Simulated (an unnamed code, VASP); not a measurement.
**TiInSn (TiInSn in the AlB2 type) in two plane-wave programs**

Wanted: the spread between two codes on one cell, functional and k mesh. The cell is generated by rule, not measured, and may not be a known phase. The cell is taken from a series of runs on this material, whose earlier steps may have relaxed, scaled, displaced or heated it; both programs get it as it stands.

Calculated with the unnamed code; plane waves, with VASP 6.6.1 beside it; PBEsol.

The structure was built from a prototype and need not be the compound's stable phase.

### 1. Starting point

It takes space group P-6m2 (No. 187, hexagonal). Conventional cell: a = 4.269 Å, b = 4.269 Å, c = 4.483 Å, α = 90.00°, β = 90.00°, γ = 120.00°. Nearest to Ti lie 6 Sn at 3.33 Å and 6 In at 3.33 Å. Nearest to Sn lie 3 In at 2.46 Å and 6 Ti at 3.33 Å. Nearest to In lie 3 Sn at 2.46 Å and 6 Ti at 3.33 Å. Farther neighbours are not listed.

Coordinates:

```xyz
3
Lattice="4.2691 0.0000 0.0000 -2.1346 3.6972 0.0000 0.0000 0.0000 4.4826" Properties=species:S:1:pos:R:3 pbc="T T T"
Ti    0.0000    0.0000    0.0000
Sn    0.0000    2.4648    2.2413
In    2.1346    1.2324    2.2413
```

### 2. VASP: single point, PBEsol

With cell and atoms fixed, the geometry can't cause a difference; cores, projectors, grids and the points listed under the comparison can.

Lines of VASP's logs that name or quote its potential files are left out.

Input file INCAR:

```
SYSTEM = TiInSn
PREC = Accurate
ENCUT = 500
EDIFF = 1E-06
NELM = 120
ISMEAR = 0
SIGMA = 0.1
LREAL = .FALSE.
ALGO = Normal
GGA = PS
NBANDS = 25
LASPH = .TRUE.
LORBIT = 11
LWAVE = .FALSE.
LCHARG = .FALSE.
ISIF = 2
GGA_COMPAT = .FALSE.
```

Input file POSCAR:

```
TiInSn
1.0
    4.2691500000      0.0000000000      0.0000000000
   -2.1345800000      3.6971900000      0.0000000000
    0.0000000000      0.0000000000      4.4826100000
Ti Sn In
1 1 1
Direct
    0.0000000000      0.0000000000      0.0000000000
    0.3333333333      0.6666666667      0.5000000000
    0.6666666667      0.3333333333      0.5000000000
```

Input file KPOINTS:

```
Automatic mesh
0
Gamma
6 6 4
0 0 0
```

PAW data sets: Ti_sv, Sn_d and In_d (PBE family, release 64).

Command:

```console
$ mpirun -np 1 vasp_std
```

Numbers of over 12 decimals in the logs are rounded to 6 here.

What it wrote:

```text
[banner, memory and clock lines left out]
running    1 mpi-ranks, on    1 nodes
 distrk:  each k-point on    1 cores,    1 groups
 distr:  one band on    1 cores,    1 groups

 POSCAR found type information on POSCAR TiSnIn
 POSCAR found :  3 types and       3 ions
|                                                                             |
|               ----> ADVICE to this user running VASP <----                  |
|                                                                             |
|     You enforced a specific xc type in the INCAR file but a different       |
|     [... a line on the potential file left out ...]
|     I HOPE YOU KNOW WHAT YOU ARE DOING!                                     |
|                                                                             |

 LDA part: xc-table for (Slater+PW92), standard interpolation
 POSCAR, INCAR and KPOINTS ok, starting setup
 FFT: planning ... GRIDC
 FFT: planning ... GRID_SOFT
 FFT: planning ... GRID
 WAVECAR not read
 entering main loop
       N       E                     dE             d eps       ncg     rms          rms(c)
DAV:   1     0.372512408433E+03    0.37251E+03   -0.19478E+04  1050   0.217E+03
DAV:   2     0.233527261744E+02   -0.34916E+03   -0.34582E+03  1050   0.507E+02
DAV:   3    -0.137241562481E+02   -0.37077E+02   -0.36628E+02  1408   0.176E+02
DAV:   4    -0.155566939902E+02   -0.18325E+01   -0.18019E+01  1531   0.373E+01
DAV:   5    -0.156304200873E+02   -0.73726E-01   -0.73516E-01  1550   0.564E+00    0.120E+01
DAV:   6    -0.148468960262E+02    0.78352E+00   -0.56575E+01  1321   0.271E+01    0.108E+01
DAV:   7    -0.129378755155E+02    0.19090E+01   -0.26185E+01  1239   0.235E+01    0.400E+00
DAV:   8    -0.128310921148E+02    0.10678E+00   -0.14400E+00  1177   0.729E+00    0.897E-01
DAV:   9    -0.128250164980E+02    0.60756E-02   -0.10928E-01  1299   0.239E+00    0.501E-01
DAV:  10    -0.128242708675E+02    0.74563E-03   -0.39588E-03  1578   0.550E-01    0.246E-01
DAV:  11    -0.128236922783E+02    0.57859E-03   -0.43595E-03  1564   0.362E-01    0.537E-02
DAV:  12    -0.128236458555E+02    0.46423E-04   -0.30357E-04  1359   0.107E-01    0.203E-02
DAV:  13    -0.128236459600E+02   -0.10454E-06   -0.11389E-05  1414   0.247E-02    0.643E-03
DAV:  14    -0.128236459751E+02   -0.15044E-07   -0.44158E-07   723   0.581E-03
   1 F= -.12823646E+02 E0= -.12813558E+02  d E =-.201761E-01
```

From OUTCAR (step 2):

```text
ion  position               nearest neighbor table
   1  0.000  0.000  0.000-   3 3.33   3 3.33   2 3.33   2 3.33   3 3.33   3 3.33   2 3.33   2 3.33
                             2 3.33   3 3.33   2 3.33   3 3.33
   2  0.333  0.667  0.500-   3 2.46   3 2.46   3 2.46   1 3.33   1 3.33   1 3.33   1 3.33   1 3.33
                             1 3.33
   3  0.667  0.333  0.500-   2 2.46   2 2.46   2 2.46   1 3.33   1 3.33   1 3.33   1 3.33   1 3.33
                             1 3.33

  LATTYP: Found a hexagonal cell.
 ALAT       =     4.2691500000
 C/A-ratio  =     1.0500005856

 Subroutine GETGRP returns: Found 12 space group operations
 (whereof 12 operations were pure point group operations)

The static configuration has the point symmetry D_3h.

 Found     21 irreducible k-points:

   k-points           NKPTS =     21   k-points in BZ     NKDIM =     21   number of bands    NBANDS=     25

   dimension x,y,z NGX =    32 NGY =   32 NGZ =   36
   dimension x,y,z NGXF=    64 NGYF=   64 NGZF=   72

   ENCUT  =  500.0 eV  36.75 Ry    6.06 a.u.   7.78  7.78  8.17*2*pi/ulx,y,z

   NELECT =      39.0000    total number of electrons

 k-points in reciprocal lattice and weights: Automatic mesh
   0.00000000  0.00000000  0.00000000       0.007
   0.16666667  0.00000000  0.00000000       0.042
   0.33333333  0.00000000  0.00000000       0.042
   0.50000000  0.00000000  0.00000000       0.021
   0.16666667  0.16666667  0.00000000       0.042
   0.33333333  0.16666667  0.00000000       0.083
   0.33333333  0.33333333  0.00000000       0.014
   0.00000000  0.00000000  0.25000000       0.014
   0.16666667  0.00000000  0.25000000       0.083
[...]
0.33333333  0.16666667  0.50000000       0.083
   0.33333333  0.33333333  0.50000000       0.014

 average (electrostatic) potential at core
       1 -73.1582       2 -98.9988       3 -93.5506

 E-fermi :   8.4754

 k-point     1 :       0.0000    0.0000    0.0000
  band No.  band energies     occupation
    ...
     15      -2.8752      2.00000
     16       5.8811      2.00000
     17       6.8949      2.00000
     18       6.8949      2.00000
     19       7.2882      2.00000
     20       8.6123      0.05300
     21       8.6123      0.05298
     22       9.1741      0.00000
     23       9.9140      0.00000
     24       9.9140      0.00000
    ...

 k-point     2 :       0.1667    0.0000    0.0000
  band No.  band energies     occupation
    ...
     15      -2.5768      2.00000
     16       5.0951      2.00000
     17       6.0166      2.00000
     18       6.5506      2.00000
     19       7.3872      2.00000
     20       8.5894      0.10710
     21       8.7788      0.00002
     22       8.8697      0.00000
     23       9.1723      0.00000
     24       9.5765      0.00000
    ...

 k-point     3 :       0.3333    0.0000    0.0000
  band No.  band energies     occupation
    ...
     15      -1.6785      2.00000
     16       2.4979      2.00000
     17       5.8551      2.00000
     18       6.3429      2.00000
     19       7.2261      2.00000
     20       8.5446      0.32833
     21       8.7850      0.00001
     22       8.9480      0.00000
     23       9.5068      0.00000
     24       9.5700      0.00000
    ...

  Total        7.9803689      7.9803588     -6.4465448     -0.0000108      0.0000000      0.0000000
  in kB      180.7130062    180.7127762   -145.9800300     -0.0002444      0.0000000      0.0000000
  external PRESSURE =      71.8152508 kB  Pullay stress =       0.0000000 kB

  energy-cutoff  :      500.00
  volume of cell :       70.75
      direct lattice vectors                 reciprocal lattice vectors
     4.269150000  0.000000000  0.000000000     0.234238666  0.135238160  0.000000000
    -2.134580000  3.697190000  0.000000000     0.000000000  0.270475686  0.000000000
     0.000000000  0.000000000  4.482610000     0.000000000  0.000000000  0.223084319

 POSITION                                       TOTAL-FORCE (eV/Angst)
 -----------------------------------------------------------------------------------
      0.00000      0.00000      0.00000        -0.000000     -0.000000      0.000000
     -0.00000      2.46479      2.24131        -0.000000      0.000000      0.000000
      2.13457      1.23240      2.24131         0.000000     -0.000000      0.000000
 -----------------------------------------------------------------------------------
    total drift:                               -0.000006      0.000003     -0.000000

  FREE ENERGIE OF THE ION-ELECTRON SYSTEM (eV)
  ---------------------------------------------------
  free  energy   TOTEN  =       -12.8236459751 eV

  energy  without entropy=      -12.8034698849  energy(sigma->0) =      -12.81355793

 total charge
# of ion       s       p       d       tot
------------------------------------------
    1        2.101   6.001   1.932  10.034
    2        1.137   1.482  10.036  12.655
    3        0.896   1.045   9.894  11.835
--------------------------------------------------
tot          4.135   8.528  21.861  34.524

[... 3 further parts left out ...]
```

The k-mesh is coarse for a metal.

The run ends at a pressure of 7.18 GPa.

### 3. The unnamed code: single point, PBEsol

The unnamed code runs on its PAW soft_1 files.

The same cell, functional, mesh and smearing now go to the unnamed code, which takes its cutoff from its data sets.

Input file input.yaml:

```yaml
crystal:
  lattice:
    - [4.26915, 0.0, 0.0]
    - [-2.13458, 3.69719, 0.0]
    - [0.0, 0.0, 4.48261]
  atoms:
    - { symbol: Ti, position: [0.0, 0.0, 0.0] }
    - { symbol: Sn, position: [0.33333333, 0.66666667, 0.5] }
    - { symbol: In, position: [0.66666667, 0.33333333, 0.5] }
kpoints:
  mp_grid: { grid: [6, 6, 4] }
hamiltonian:
  xc: pbesol
  pseudopotentials: { kind: paw, paw: { folder: soft_1 }, xc_functional: pbe }
scf:
  occupations: { method: gaussian, width: 0.1 }
output:
  forces: true
  stress: true
  eigenvalues: true
```

Command:

```console
$ dft run input.yaml --threads 4 --pin off --max-ram 12288MiB --backend cpu --events-out ev --progress --plain --runs-dir out
```

What it wrote:

```text
Engine: dft, aarch64-unknown-linux-gnu
Pseudopotentials: kind: paw
Pseudopotential: Ti, paw, valence charge 12, recommended cutoff 420 eV (normal), soft_1/Ti.paw
Pseudopotential: Sn, paw, valence charge 14, recommended cutoff 420 eV (normal), soft_1/Sn.paw
Pseudopotential: In, paw, valence charge 13, recommended cutoff 420 eV (normal), soft_1/In.paw
Functional definition: PBEsol
  exchange = pbesol_x
  correlation = pbesol_c
Crystal: 3 atoms, lattice volume = 70.753 Å³
Basis set: ecut = 420 eV, 1413 PW (Γ), exchange–correlation on 60×60×60 points (8 copies of the dense FFT grid, shifted against one another)
Bands: 24, of which v1, the nominal top of the filled ones, is band 20 counted from 1 (19 counted from 0)
Symmetry: 12 space group operations
Space group: P-6m2 (ITA 187), of the structure as read, at distance tolerance 4.1e-5 Å
k-points: 21 of 144 (time reversal used)
Non-local potential: Ti, projectors of the file, l = 0: 3, l = 1: 2, l = 2: 3, l = 3: 1
Non-local potential: Sn, projectors of the file, l = 0: 2, l = 1: 2, l = 2: 2, l = 3: 1
Non-local potential: In, projectors of the file, l = 0: 2, l = 1: 2, l = 2: 2, l = 3: 1
PAW form: soft (Blöchl's): semilocal exchange-correlation on the pseudo side does not see the compensation charge
PAW frozen core: Ti, regenerated for the run's functional, and the local potential with it (the file was generated under x = pbe(κ = 0.804, μ = 0.219515), c = pbe(β = 0.066725))
PAW frozen core: Sn, regenerated for the run's functional, and the local potential with it (the file was generated under x = pbe(κ = 0.804, μ = 0.219515), c = pbe(β = 0.066725))
PAW frozen core: In, regenerated for the run's functional, and the local potential with it (the file was generated under x = pbe(κ = 0.804, μ = 0.219515), c = pbe(β = 0.066725))
PAW one-centre angular grid: Ti, 590 points (default); XC on 64 Gauss nodes
PAW one-centre angular grid: Sn, 590 points (default); XC on 64 Gauss nodes
PAW one-centre angular grid: In, 590 points (default); XC on 64 Gauss nodes
Initial density: superposition of atomic densities (chi_scale 0.1, normalization cell, long waves kept (reshape's long-wave potential 0.00 eV rms))
Initial wavefunctions: pseudopotential atomic-orbital guess
Functional: x = pbesol(κ = 0.804, μ = 0.123457), c = pbesol(β = 0.046)
SCF iter   1: F=—  HF=-13946.891394 eV  |F-HF|=—  |Δ(HF+E_count)|=         —  Δρ=4.53e-2  dr2=2.67e0  ethr=3.10e-3  ⟨swp⟩=6.0  Hψ=2156  notcnv=0
preconditioner: auto → Kerker (q_TF=auto, 2.470 Å⁻¹)  [metal: Δε(μ)=0.035 eV  Ē_g=13.284 eV  σ=0.100 eV  W_gap=0.19  n_scr=20 (ndim 8)  ℏωp=24.6 eV  f_vac=0.000  D(μ)=4.40/eV (n_scr^D=52)]
SCF iter   2: F=—  HF=-13946.507827 eV  |F-HF|=—  |Δ(HF+E_count)|=   3.84e-1  Δρ=2.02e-2  dr2=4.64e-1  ethr=3.10e-3  ⟨swp⟩=3.0  Hψ=1029  notcnv=0
SCF iter   3: F=—  HF=-13946.456438 eV  |F-HF|=—  |Δ(HF+E_count)|=   5.14e-2  Δρ=5.65e-3  dr2=1.81e-2  ethr=1.19e-3  ⟨swp⟩=2.0  Hψ=638  notcnv=0
SCF iter   4: F=—  HF=-13946.454398 eV  |F-HF|=—  |Δ(HF+E_count)|=   2.04e-3  Δρ=9.11e-4  dr2=4.46e-4  ethr=4.63e-5  ⟨swp⟩=2.8  Hψ=982  notcnv=0
SCF iter   5: F=—  HF=-13946.454299 eV  |F-HF|=—  |Δ(HF+E_count)|=   9.94e-5  Δρ=2.13e-4  dr2=3.71e-5  ethr=1.14e-6  ⟨swp⟩=2.0  Hψ=726  notcnv=0
SCF iter   6: F=—  HF=-13946.454333 eV  |F-HF|=—  |Δ(HF+E_count)|=   3.41e-5  Δρ=7.42e-5  dr2=5.84e-6  ethr=9.50e-8  ⟨swp⟩=2.0  Hψ=707  notcnv=0
SCF iter   7: F=—  HF=-13946.454332 eV  |F-HF|=—  |Δ(HF+E_count)|=   6.42e-7  Δρ=2.23e-5  dr2=5.82e-7  ethr=1.50e-8  ⟨swp⟩=2.0  Hψ=618  notcnv=0
SCF iter   8: F=-13946.454332 eV  HF=-13946.454332 eV  |F-HF|=4.42e-8  |Δ(HF+E_count)|=   1.26e-7  Δρ=9.95e-6  dr2=6.32e-8  ethr=2.56e-10  ⟨swp⟩=6.3  Hψ=2235  notcnv=0
SCF 1 converged in 8 iterations: F = -13946.454332 eV  dr2 = 6.32e-8
  greatest PAW one-centre occupation: 0.998 electrons in one spin orbital (limit 2), on the Ti atom at site 0 (counted from 0), in its partial waves of l = 0
SCF converged after 8 iterations
Free energy (F): -13946.454332 eV
Harris-Foulkes:  -13946.454332 eV  (|F-HF|=4.42e-8)
Internal energy: -13946.434229 eV  (E = F + TS)
E sigma→0 (E₀):  -13946.444280 eV
Entropy (-TS):   -0.020104 eV (-6.701 meV/atom)
Fermi energy:    11.769518 eV
--- Per-component energies (eV) ---
  E_band       = -283.974608
  E_kinetic    = 672.086272
  E_local      = -3201.349922  (includes V_loc(G=0)·N_el)
  E_nonlocal   = 539.856119
  E_hartree    = 1398.482976
  E_xc         = -382.224986
  E_vxc        = -315.791044  (∫ρ·V_xc dr)
  E_paw        = -9452.272064  (= ΣΔE_a)
  E_vpaw       = -775.746649  (= ΣTr[D̂ρ^β])
  E_aug_tail   = 0.000315  (compensation charges beyond the density's cutoff)
  E_ewald      = -3521.673066
  E_core_change = 0.660128  (= ΣΔE_core)
  E_smearing   = -0.020104  (= −TS)
  E_closure    = 0.000000  (closes the sum)
  Σ components = -13946.454332   (vs F -13946.454332, Δ=0.00e0)
--- Forces (eV/Å), atoms counted from 1 ---
  atom   1  Ti     0.00000000    -0.00000000     0.00000000
  atom   2  Sn    -0.00000000    -0.00000000     0.00000000
  atom   3  In    -0.00000000     0.00000000     0.00000000
  max |Σ_I F_I| component: 1.11e-16 eV/Å
--- Stress (GPa, compression-positive) ---
       18.048629      -0.000000       0.000000
       -0.000000      18.048629       0.000000
        0.000000       0.000000     -14.583217
  P = ⅓ Tr σ = 7.1713 GPa (71.713 kbar)
--- Band table (eV; the first three rows and the last of 21) ---
  k-point 0: bands = [... 16 lower, 10.1873, 10.1873, 10.5803, 11.9075, 11.9075, 12.4615, 13.2108, 13.2108]
  k-point 1: bands = [... 16 lower, 10.5585, 10.5585, 11.4920, 11.5399, 11.5399, 12.7093, 12.7093, 13.0580]
  k-point 2: bands = [... 16 lower, 11.2158, 11.2158, 11.5523, 11.5523, 11.6311, 11.6311, 11.9203, 13.5929]
  k-point 20: bands = [... 16 lower, 6.9234, 8.9904, 9.5226, 11.8995, 12.3429, 12.4108, 12.5893, 12.8125]
```

Run time: 1 s. Hardware: 4 threads of Arm Neoverse V2, shared host; peak memory 0.39 GiB.

The run ends at a pressure of 7.17 GPa.

### 4. Comparison

Known differences besides the potentials themselves: the cutoff is 420 eV in the unnamed code and 500 eV in VASP; the unnamed code makes its cores anew for this functional, VASP keeps those of its PBE data sets. Total energies have different zeros and are not compared.

Both answers:

| quantity | unnamed code | VASP | difference |
| --- | --- | --- | --- |
| pressure (GPa) | 7.17 | 7.18 | -0.01 |

### 5. What came out

```yaml
difference_in_pressure_single_point_pbesol: -0.010 GPa
```

The difference in pressure is -0.010 GPa (single point, PBEsol), within the 1 GPa picked in this series as the mark of a large difference. How closely two codes agree says nothing of how well the functional describes the real material.

[Lines on the potential files, build, host, timing and source positions are cut from VASP's logs without a mark.]

[Logs are printed without paths, hosts, clocks, repeated set-up lines and the standing remarks that a program may print on its own settings, such as how far it seeks lower states.]

[Hosts, paths, dates, database ids (printed as entryN), source tags and the programs' standing remarks are cut or masked in the printed files.]

[VASP runs that did not converge can be left out without a line of their own.]
